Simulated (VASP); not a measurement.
InAs (zinc blende) is relaxed at rising pressure, each step from the one before. Symmetry mostly holds the structure type, and other phases were not tried. The mesh follows the cell, and a change of mesh leaves a small step in the series.

Given:

```yaml
crystal:
  lattice:
    - [0.00000, 3.04509, 3.04509]
    - [3.04509, 0.00000, 3.04509]
    - [3.04509, 3.04509, 0.00000]
  atoms:
    - { symbol: In, position: [0.00000, 0.00000, 0.00000] }
    - { symbol: As, position: [0.25000, 0.25000, 0.25000] }
```

Computed with PBEsol GGA, VASP's PBE PAW potentials (set 64) (plane waves; VASP 6.6.1). Numerical set-up: 500 eV cut-off, Γ-centred meshes as listed below, first-order Methfessel-Paxton smearing of 0.10 eV at 0 and 5 GPa and Gaussian smearing of 0.05 eV from 10 GPa up, potentials In_d As.

Unless said otherwise, spin-orbit coupling is left out, though it shifts the bands of the heavy elements here.

```csv
P (GPa),V (Å³/atom),H − H(0) (eV/atom),space group,gap on the mesh (eV),k-mesh
0,28.24,0.000,F-43m,0.00,10×10×10
5,26.20,0.847,F-43m,0.00,11×11×11
10,24.77,1.643,F-43m,0.27,8×8×8
20,22.73,3.122,F-43m,0.70,8×8×8
30,(withheld),(withheld),F-43m,0.89,8×8×8
45,(withheld),(withheld),F-43m,0.69,8×8×8
```

Task: What belongs in the gaps?

Result: 
- 45, V (Å³/atom): 19.81
- 45, H − H(0) (eV/atom): 6.418
- 30, V (Å³/atom): 21.35
- 30, H − H(0) (eV/atom): 4.496

Pressures at which the relaxation failed are left out.

The compound is InAs in the zinc blende structure.
